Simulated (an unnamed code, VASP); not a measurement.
# Cross-check of Mo2N between VASP and the unnamed code

Wanted: the spread between two codes on one cell, functional and k mesh. The cell is taken from a series of runs on this material, whose earlier steps may have relaxed, scaled, displaced or heated it; both programs get it as it stands.

Program: the unnamed code. Level of theory: plane waves, with VASP 6.6.1 beside it; PBE. Results are calculated unless marked as measured.

## (1) The structure

The cell holds 3 atoms: 1 N and 2 Mo. Its edges and angles: a = 2.801 Å, b = 2.759 Å, c = 28.600 Å, α = 90.0°, β = 90.0°, γ = 120.5°. Vacuum lies along c.

## (2) VASP: zone-centre phonons, PBE

Second derivatives magnify differences that forces hide, and they need a tight electronic threshold.

Lines of VASP's logs that name or quote its potential files are left out.

File INCAR:

```
SYSTEM = Mo2N
PREC = Accurate
ENCUT = 600
EDIFF = 1E-08
NELM = 120
ISMEAR = 1
SIGMA = 0.2
LREAL = .FALSE.
ALGO = Normal
GGA = PE
NBANDS = 22
LASPH = .TRUE.
LORBIT = 11
LWAVE = .FALSE.
LCHARG = .FALSE.
ISIF = 2
IBRION = 8
GGA_COMPAT = .FALSE.
NELMDL = -8
KPAR = 2
```

File POSCAR:

```
Mo2N
1.0
    2.8011454422      0.0000000000      0.0000000000
   -1.4005727211      2.3773458504      0.0000000000
    0.0000000000      0.0000000000     28.6000000000
N Mo
1 2
Direct
    0.0000000000      0.0000000000      0.3496503497
    0.3359409353      0.6718818706      0.3991721001
    0.6640590647      0.3281181294      0.3001285993
```

File KPOINTS:

```
Automatic mesh
0
Gamma
18 18 1
0 0 0
```

Potentials, in the order of the species: N and Mo_sv (PBE family, release 64).

On the command line:

```console
> mpirun -np 2 vasp_std
```

Numbers of over 12 decimals in the logs are rounded to 6 here.

Log:

```text
[banner, memory and clock lines left out]
running    2 mpi-ranks, on    1 nodes
 distrk:  each k-point on    1 cores,    2 groups
 distr:  one band on    1 cores,    1 groups

 POSCAR found type information on POSCAR N Mo
 POSCAR found :  2 types and       3 ions
 LDA part: xc-table for (Slater+PW92), standard interpolation
 POSCAR, INCAR and KPOINTS ok, starting setup
 FFT: planning ... GRIDC
 FFT: planning ... GRID_SOFT
 FFT: planning ... GRID
 WAVECAR not read
 entering main loop
       N       E                     dE             d eps       ncg     rms          rms(c)
DAV:   1     0.323070585946E+03    0.32307E+03   -0.19736E+04  5268   0.135E+03
DAV:   2    -0.108236708417E+02   -0.33389E+03   -0.32193E+03  5022   0.362E+02
DAV:   3    -0.310096452246E+02   -0.20186E+02   -0.19245E+02  5154   0.796E+01
DAV:   4    -0.317220373610E+02   -0.71239E+00   -0.69035E+00  4956   0.135E+01
DAV:   5    -0.317461709101E+02   -0.24134E-01   -0.24056E-01  5062   0.206E+00
DAV:   6    -0.317471647220E+02   -0.99381E-03   -0.99348E-03  5314   0.331E-01
DAV:   7    -0.317471764500E+02   -0.11728E-04   -0.11728E-04  5060   0.365E-02
DAV:   8    -0.317471767508E+02   -0.30079E-06   -0.30078E-06  5194   0.521E-03    0.292E+01
DAV:   9    -0.285495947246E+02    0.31976E+01   -0.21795E+01  4734   0.318E+01    0.836E+00
DAV:  10    -0.281960711828E+02    0.35352E+00   -0.39351E+00  4644   0.126E+01    0.670E+00
DAV:  12    -0.280250409982E+02    0.19591E-02   -0.39720E-02  4478   0.165E+00    0.250E-01
DAV:  13    -0.280241973489E+02    0.84365E-03   -0.29472E-03  5252   0.413E-01    0.824E-02
DAV:  14    -0.280239669071E+02    0.23044E-03   -0.51472E-04  4954   0.160E-01    0.470E-02
DAV:  15    -0.280237737685E+02    0.19314E-03   -0.43154E-04  4844   0.877E-02    0.258E-02
[...]
DAV:  22    -0.280241394982E+02   -0.14948E-04   -0.91269E-07  3522   0.253E-03    0.442E-04
DAV:  23    -0.280241443809E+02   -0.48827E-05   -0.16977E-07  3736   0.140E-03    0.326E-04
DAV:  24    -0.280241477626E+02   -0.33817E-05   -0.11869E-07  3478   0.717E-04    0.113E-04
DAV:  25    -0.280241488272E+02   -0.10646E-05   -0.38794E-08  3172   0.381E-04    0.534E-05
DAV:  26    -0.280241490144E+02   -0.18724E-06   -0.37568E-09  2836   0.163E-04    0.209E-05
DAV:  27    -0.280241490586E+02   -0.44132E-07   -0.46598E-10  2600   0.775E-05    0.444E-06
DAV:  28    -0.280241490703E+02   -0.11768E-07   -0.36375E-11  2548   0.435E-05    0.335E-06
DAV:  29    -0.280241490753E+02   -0.50104E-08    0.15399E-10  2320   0.295E-05
   1 F= -.28024149E+02 E0= -.28024013E+02  d E =-.409152E-03
 Linear response reoptimize wavefunctions to high precision
DAV:   1    -0.280241490759E+02   -0.59936E-09    0.23792E-10  2344   0.158E-05
DAV:   2    -0.280241490760E+02   -0.21828E-10    0.25615E-10  2110   0.634E-06
 Linear response DOF=           6
 Linear response progress:
  Degree of freedom:   1/  6
       N       E                     dE             d eps       ncg     rms          rms(c)
RMM:   1    -0.238122320360E+00   -0.23812E+00    0.33836E-02  8478   0.230E+00
RMM:   2    -0.224225520695E+00    0.13897E-01   -0.18964E-02  6338   0.584E-01    0.252E-01
RMM:   3    -0.225417814282E+00   -0.11923E-02   -0.30327E-03  6916   0.201E-01    0.134E-01
RMM:   4    -0.226974688602E+00   -0.15569E-02   -0.69110E-04  6609   0.128E-01    0.266E-02
RMM:   5    -0.227016680862E+00   -0.41992E-04   -0.59262E-05  7540   0.333E-02    0.613E-03
RMM:   6    -0.226975068943E+00    0.41612E-04   -0.48883E-06  7274   0.801E-03    0.193E-03
RMM:   7    -0.226971843080E+00    0.32259E-05   -0.58215E-07  7117   0.264E-03    0.459E-04
RMM:   8    -0.226978282910E+00   -0.64398E-05   -0.38694E-07  7703   0.945E-04    0.157E-04
RMM:   9    -0.226977963206E+00    0.31970E-06    0.10927E-07  7638   0.235E-04    0.336E-05
RMM:  10    -0.226977787231E+00    0.17597E-06   -0.31031E-08  7822   0.697E-05    0.131E-05
RMM:  11    -0.226977743645E+00    0.43586E-07   -0.11314E-08  7262   0.269E-05    0.446E-06
RMM:  12    -0.226977733287E+00    0.10359E-07   -0.47899E-09  7278   0.982E-06    0.165E-06
RMM:  13    -0.226977728091E+00    0.51959E-08   -0.22670E-09  6614   0.384E-06    0.538E-07
 first order change of Fermi-energy   0.35053E-02
 force on displaced ion       1 direction 1 :  -3.928   0.000   0.000
 Linear response progress:
  Degree of freedom:   2/  6
       N       E                     dE             d eps       ncg     rms          rms(c)
[...]
RMM:   9    -0.226648503416E+00   -0.63201E-06    0.34006E-07  7840   0.760E-04    0.230E-04
RMM:  10    -0.226649352867E+00   -0.84945E-06   -0.12508E-07  6888   0.263E-04    0.603E-05
RMM:  11    -0.226649769492E+00   -0.41663E-06   -0.14649E-08  7785   0.113E-04    0.234E-05
RMM:  12    -0.226649804447E+00   -0.34955E-07    0.45932E-10  7037   0.335E-05    0.696E-06
RMM:  13    -0.226649779802E+00    0.24645E-07   -0.36769E-09  7318   0.159E-05    0.242E-06
RMM:  14    -0.226649776743E+00    0.30598E-08   -0.75565E-09  7199   0.648E-06    0.130E-06
 first order change of Fermi-energy  -0.10839E-01
 force on displaced ion       1 direction 2 :   0.000  -4.252  -0.084
 Linear response progress:
  Degree of freedom:   3/  6
       N       E                     dE             d eps       ncg     rms          rms(c)
[...]
RMM:   4    -0.528531691707E+00    0.16657E-02   -0.18127E-03 15412   0.229E-01    0.419E-02
RMM:   5    -0.528367431013E+00    0.16426E-03   -0.38892E-04 15870   0.861E-02    0.494E-02
RMM:   6    -0.528298704841E+00    0.68726E-04   -0.14298E-04 14251   0.476E-02    0.744E-03
RMM:   7    -0.528421630838E+00   -0.12293E-03   -0.63522E-05 14789   0.225E-02    0.318E-03
RMM:   8    -0.528506328598E+00   -0.84698E-04   -0.82295E-05 14248   0.112E-02    0.963E-04
RMM:   9    -0.528517785943E+00   -0.11457E-04   -0.94096E-05 16208   0.549E-03    0.250E-04
RMM:  10    -0.528518914142E+00   -0.11282E-05   -0.81997E-05 16113   0.304E-03    0.157E-04
RMM:  11    -0.528520413060E+00   -0.14989E-05   -0.58406E-05 15435   0.194E-03    0.664E-05
RMM:  12    -0.528520350720E+00    0.62339E-07   -0.38582E-05 16821   0.123E-03    0.382E-05
RMM:  13    -0.528520860567E+00   -0.50985E-06   -0.25518E-05 15590   0.793E-04    0.382E-05
RMM:  14    -0.528521749425E+00   -0.88886E-06   -0.16633E-05 15029   0.561E-04    0.205E-05
[...]
RMM:  21    -0.528522744526E+00   -0.40464E-07   -0.10202E-06 15023   0.390E-05    0.283E-06
RMM:  22    -0.528522734543E+00    0.99827E-08   -0.70191E-07 11700   0.272E-05    0.606E-06
RMM:  23    -0.528522760706E+00   -0.26163E-07   -0.49597E-07 13589   0.205E-05    0.450E-06
RMM:  24    -0.528522784527E+00   -0.23821E-07   -0.34048E-07 15011   0.156E-05    0.299E-06
RMM:  25    -0.528522784370E+00    0.15654E-09   -0.23633E-07  8896   0.102E-05    0.351E-06
RMM:  26    -0.528522788561E+00   -0.41908E-08   -0.17118E-07  7895   0.762E-06    0.373E-06
RMM:  27    -0.528522810659E+00   -0.22098E-07   -0.11782E-07 15538   0.735E-06    0.233E-06
RMM:  28    -0.528522809037E+00    0.16222E-08   -0.84952E-08  6828   0.440E-06    0.275E-06
 first order change of Fermi-energy  -0.22367E-02
 force on displaced ion       2 direction 1 :  -3.505   0.025   0.005
 Linear response progress:
  Degree of freedom:   5/  6
       N       E                     dE             d eps       ncg     rms          rms(c)
RMM:   1    -0.726916587216E+00   -0.72692E+00    0.37402E+00  4199   0.206E+01
RMM:   2    -0.527991311753E+00    0.19893E+00   -0.29846E-01  5848   0.379E+00    0.202E-01
RMM:   3    -0.525891896662E+00    0.20994E-02   -0.11779E-02  7822   0.627E-01    0.110E-01
RMM:   4    -0.524279857759E+00    0.16120E-02   -0.19360E-03  8486   0.236E-01    0.570E-02
RMM:   5    -0.524301174780E+00   -0.21317E-04   -0.52090E-04  8086   0.101E-01    0.785E-02
RMM:   6    -0.523991826937E+00    0.30935E-03   -0.16149E-04  7506   0.595E-02    0.638E-03
RMM:   7    -0.524094887073E+00   -0.10306E-03   -0.40870E-05  8497   0.244E-02    0.316E-03
RMM:   8    -0.524130102862E+00   -0.35216E-04   -0.18631E-05  8278   0.859E-03    0.226E-03
RMM:   9    -0.524183657669E+00   -0.53555E-04   -0.12476E-05  7621   0.580E-03    0.525E-04
RMM:  10    -0.524184389935E+00   -0.73227E-06   -0.76253E-06  8451   0.276E-03    0.168E-04
RMM:  11    -0.524185978907E+00   -0.15890E-05   -0.50614E-06  8972   0.155E-03    0.873E-05
RMM:  12    -0.524186320082E+00   -0.34118E-06   -0.29030E-06  8294   0.932E-04    0.422E-05
RMM:  13    -0.524186633480E+00   -0.31340E-06   -0.19772E-06  8825   0.599E-04    0.276E-05
RMM:  14    -0.524187186272E+00   -0.55279E-06   -0.10713E-06  8457   0.402E-04    0.181E-05
RMM:  15    -0.524187523593E+00   -0.33732E-06   -0.72827E-07  8418   0.271E-04    0.987E-06
RMM:  16    -0.524187598949E+00   -0.75356E-07   -0.39284E-07  8979   0.176E-04    0.116E-05
RMM:  17    -0.524187977213E+00   -0.37826E-06   -0.24976E-07  7814   0.137E-04    0.504E-06
RMM:  18    -0.524187752069E+00    0.22514E-06   -0.75353E-08  7201   0.906E-05    0.108E-05
RMM:  19    -0.524187778278E+00   -0.26209E-07   -0.79777E-08  7630   0.543E-05    0.119E-05
RMM:  20    -0.524187775783E+00    0.24947E-08   -0.29571E-09  5476   0.366E-05    0.139E-05
 first order change of Fermi-energy  -0.31296E-01
 force on displaced ion       2 direction 2 :  -0.000  -3.820  -0.238
 Linear response progress:
  Degree of freedom:   6/  6
       N       E                     dE             d eps       ncg     rms          rms(c)
RMM:   1    -0.103762843344E+01   -0.10376E+01    0.35451E+00  4284   0.205E+01
RMM:   2    -0.832314824456E+00    0.20531E+00   -0.32536E-01  5946   0.371E+00    0.556E-01
RMM:   3    -0.833391182538E+00   -0.10764E-02   -0.88760E-03  7519   0.533E-01    0.354E-01
RMM:   4    -0.845339470631E+00   -0.11948E-01   -0.11281E-02  7468   0.464E-01    0.641E-01
RMM:   5    -0.832536022999E+00    0.12803E-01   -0.42876E-03  6517   0.323E-01    0.265E-02
RMM:   6    -0.832520289333E+00    0.15734E-04   -0.39900E-04  7905   0.803E-02    0.979E-03
RMM:   7    -0.832535403968E+00   -0.15115E-04   -0.44843E-05  7971   0.262E-02    0.606E-03
RMM:   8    -0.832553218217E+00   -0.17814E-04   -0.11818E-05  8124   0.118E-02    0.274E-03
RMM:   9    -0.832557879147E+00   -0.46609E-05   -0.38710E-06  8810   0.610E-03    0.106E-03
RMM:  10    -0.832555397945E+00    0.24812E-05   -0.29889E-06  7858   0.292E-03    0.258E-04
RMM:  11    -0.832553848055E+00    0.15499E-05   -0.31428E-06  8208   0.163E-03    0.133E-04
RMM:  12    -0.832554292748E+00   -0.44469E-06   -0.19306E-06  7780   0.107E-03    0.874E-05
RMM:  13    -0.832554711656E+00   -0.41891E-06   -0.12571E-06  8518   0.698E-04    0.464E-05
RMM:  14    -0.832554934321E+00   -0.22266E-06   -0.82788E-07  8046   0.443E-04    0.276E-05
RMM:  15    -0.832555383655E+00   -0.44933E-06   -0.50623E-07  7965   0.327E-04    0.143E-05
RMM:  16    -0.832555431111E+00   -0.47457E-07   -0.32764E-07  8714   0.190E-04    0.107E-05
RMM:  17    -0.832555610894E+00   -0.17978E-06   -0.24760E-07  7988   0.156E-04    0.673E-06
RMM:  18    -0.832555674060E+00   -0.63167E-07   -0.14944E-07  7983   0.107E-04    0.616E-06
RMM:  19    -0.832555735603E+00   -0.61543E-07   -0.11655E-07  7732   0.839E-05    0.344E-06
RMM:  20    -0.832555786235E+00   -0.50632E-07   -0.91515E-08  8046   0.540E-05    0.201E-06
RMM:  21    -0.832555820850E+00   -0.34615E-07   -0.60270E-08  8244   0.347E-05    0.124E-06
RMM:  22    -0.832555835071E+00   -0.14221E-07   -0.42980E-08  7909   0.221E-05    0.942E-07
RMM:  23    -0.832555846722E+00   -0.11651E-07   -0.31393E-08  7429   0.157E-05    0.747E-07
RMM:  24    -0.832555856049E+00   -0.93270E-08   -0.26611E-08  7507   0.116E-05    0.301E-07
 first order change of Fermi-energy  -0.31019E+00
 force on displaced ion       2 direction 3 :   0.000  -0.207 -10.576
 Linear response finished
```

From OUTCAR (step 2):

```text
ion  position               nearest neighbor table
   1  0.000  0.000  0.350-   3 2.13   2 2.13   3 2.14   3 2.14   2 2.14   2 2.14
   2  0.336  0.672  0.399-   1 2.13   1 2.14   1 2.14   3 3.23   3 3.26   3 3.26
   3  0.664  0.328  0.300-   1 2.13   1 2.14   1 2.14   2 3.23   2 3.26   2 3.26

  LATTYP: Found a base centered orthorhombic cell.
 ALAT       =     2.8011454422
 B/A-ratio  =     1.6974097914
 C/A-ratio  =    10.2101088966

 Subroutine GETGRP returns: Found  4 space group operations
 (whereof  2 operations were pure point group operations)

The static configuration has the point symmetry C_1h.
 The point group associated with its full space group is C_2h.

 Found     91 irreducible k-points:

   k-points           NKPTS =     91   k-points in BZ     NKDIM =     91   number of bands    NBANDS=     22

   dimension x,y,z NGX =    24 NGY =   24 NGZ =  240
   dimension x,y,z NGXF=    48 NGYF=   48 NGZF=  480

   ENCUT  =  600.0 eV  44.10 Ry    6.64 a.u.   5.59  5.51 57.12*2*pi/ulx,y,z

   NELECT =      33.0000    total number of electrons

 k-points in reciprocal lattice and weights: Automatic mesh
   0.00000000  0.00000000  0.00000000       0.003
   0.05555556 -0.00000000  0.00000000       0.012
   0.11111111 -0.00000000  0.00000000       0.012
   0.16666667  0.00000000  0.00000000       0.012
   0.22222222  0.00000000  0.00000000       0.012
   0.27777778  0.00000000  0.00000000       0.012
   0.33333333 -0.00000000  0.00000000       0.012
   0.38888889 -0.00000000  0.00000000       0.012
   0.44444444  0.00000000  0.00000000       0.012
[...]
0.11111111  0.44444444  0.00000000       0.006
   0.00000000  0.50000000  0.00000000       0.003

 average (electrostatic) potential at core
       1 -72.0999       2 -83.7895       3 -83.7895

  Total        0.3815644      1.5214743      0.0608886      0.0000000     -0.0001447      0.0000000
  in kB        3.2098474     12.7991502      0.5122155      0.0000000     -0.0012170      0.0000000
  external PRESSURE =       5.5070711 kB  Pullay stress =       0.0000000 kB

  energy-cutoff  :      600.00
  volume of cell :      190.46
      direct lattice vectors                 reciprocal lattice vectors
     2.801145442  0.000000000  0.000000000     0.356996815  0.210318579  0.000000000
    -1.400572721  2.377345850  0.000000000     0.000000000  0.420637157  0.000000000
     0.000000000  0.000000000 28.600000000     0.000000000  0.000000000  0.034965035

 POSITION                                       TOTAL-FORCE (eV/Angst)
 -----------------------------------------------------------------------------------
      0.00000      0.00000     10.00000         0.000000     -0.000000      0.000000
      0.00000      1.59730     11.41632        -0.000000      0.000038      0.043756
      1.40057      0.78005      8.58368         0.000000     -0.000038     -0.043756
 -----------------------------------------------------------------------------------
    total drift:                                0.000000      0.000001     -0.000060

 Eigenvectors and eigenvalues of the dynamical matrix
 ----------------------------------------------------

   1 f  =   17.371021 THz   109.145345 2PiTHz  579.434898 cm-1    71.840739 meV
             X         Y         Z           dx          dy          dz
      0.000000  0.000000 10.000000     0.000000    0.006709    0.965387
      0.000000  1.597296 11.416322     0.000000   -0.001371   -0.184362
      1.400573  0.780050  8.583678    -0.000000   -0.001371   -0.184362

   2 f  =    8.920554 THz    56.049497 2PiTHz  297.557667 cm-1    36.892432 meV
             X         Y         Z           dx          dy          dz
      0.000000  0.000000 10.000000    -0.000000    0.965687   -0.006388
      0.000000  1.597296 11.416322     0.000000   -0.183573    0.002211
      1.400573  0.780050  8.583678     0.000000   -0.183573    0.002211

   3 f  =    8.576288 THz    53.886405 2PiTHz  286.074164 cm-1    35.468660 meV
             X         Y         Z           dx          dy          dz
      0.000000  0.000000 10.000000    -0.965488   -0.000000   -0.000000
      0.000000  1.597296 11.416322     0.184163   -0.000000    0.000000
      1.400573  0.780050  8.583678     0.184163   -0.000000   -0.000000

   4 f  =    5.781474 THz    36.326073 2PiTHz  192.849217 cm-1    23.910245 meV
             X         Y         Z           dx          dy          dz
      0.000000  0.000000 10.000000     0.000000   -0.000000    0.000000
      0.000000  1.597296 11.416322    -0.000000    0.038166    0.706076
      1.400573  0.780050  8.583678     0.000000   -0.038166   -0.706076

   5 f  =    3.747247 THz    23.544646 2PiTHz  124.994700 cm-1    15.497361 meV
             X         Y         Z           dx          dy          dz
      0.000000  0.000000 10.000000     0.000000   -0.000000    0.000000
      0.000000  1.597296 11.416322    -0.000000   -0.706076    0.038166
      1.400573  0.780050  8.583678     0.000000    0.706076   -0.038166

   6 f  =    3.587493 THz    22.540885 2PiTHz  119.665896 cm-1    14.836673 meV
             X         Y         Z           dx          dy          dz
      0.000000  0.000000 10.000000    -0.000000    0.000000   -0.000000
      0.000000  1.597296 11.416322     0.707107   -0.000000   -0.000000
      1.400573  0.780050  8.583678    -0.707107    0.000000   -0.000000

   7 f/i=    0.002117 THz     0.013300 2PiTHz    0.070608 cm-1     0.008754 meV
             X         Y         Z           dx          dy          dz
      0.000000  0.000000 10.000000     0.000000   -0.193913    0.174261
      0.000000  1.597296 11.416322     0.000000   -0.507573    0.456493
      1.400573  0.780050  8.583678     0.000000   -0.507573    0.456493

   8 f/i=    0.002954 THz     0.018559 2PiTHz    0.098528 cm-1     0.012216 meV
             X         Y         Z           dx          dy          dz
      0.000000  0.000000 10.000000     0.260446    0.000000   -0.000000
      0.000000  1.597296 11.416322     0.682703    0.000000   -0.000000
      1.400573  0.780050  8.583678     0.682703    0.000000   -0.000000

   9 f/i=    0.016161 THz     0.101540 2PiTHz    0.539060 cm-1     0.066835 meV
             X         Y         Z           dx          dy          dz
      0.000000  0.000000 10.000000    -0.000000    0.172631    0.193958
      0.000000  1.597296 11.416322    -0.000000    0.456803    0.507563
      1.400573  0.780050  8.583678    -0.000000    0.456803    0.507563

 ELASTIC MODULI CONTR FROM IONIC RELAXATION (kBar)
 Direction    XX          YY          ZZ          XY          YZ          ZX
 --------------------------------------------------------------------------------
 XX        -460.9825   -301.2161   -429.1910     -0.0000     46.3285      0.0000
 YY        -301.2161   -290.1126   -343.9024     -0.0000    -54.3702      0.0000
 ZZ        -429.1910   -343.9024   -442.7591     -0.0000    -14.4428      0.0000
 XY          -0.0000     -0.0000     -0.0000    -24.5635      0.0000     55.4636
 YZ          46.3285    -54.3702    -14.4428      0.0000    -81.4510     -0.0000
 ZX           0.0000      0.0000      0.0000     55.4636     -0.0000   -125.2350
 --------------------------------------------------------------------------------
```

This run has no spin polarisation, so a moment on Mo, if there is one, isn't seen. Its electron count is odd, so without a moment it is a metal by construction. Energies printed during the response cycles are not total energies of the cell.

(Part 1 of 2 ends here.)

[Lines on the potential files, build, host, timing and source positions are cut from VASP's logs without a mark.]

[Logs are printed without paths, hosts, clocks, repeated set-up lines and the standing remarks that a program may print on its own settings, such as how far it seeks lower states.]

[Hosts, paths, dates, database ids (printed as entryN), source tags and the programs' standing remarks are cut or masked in the printed files.]

[VASP runs that did not converge can be left out without a line of their own.]
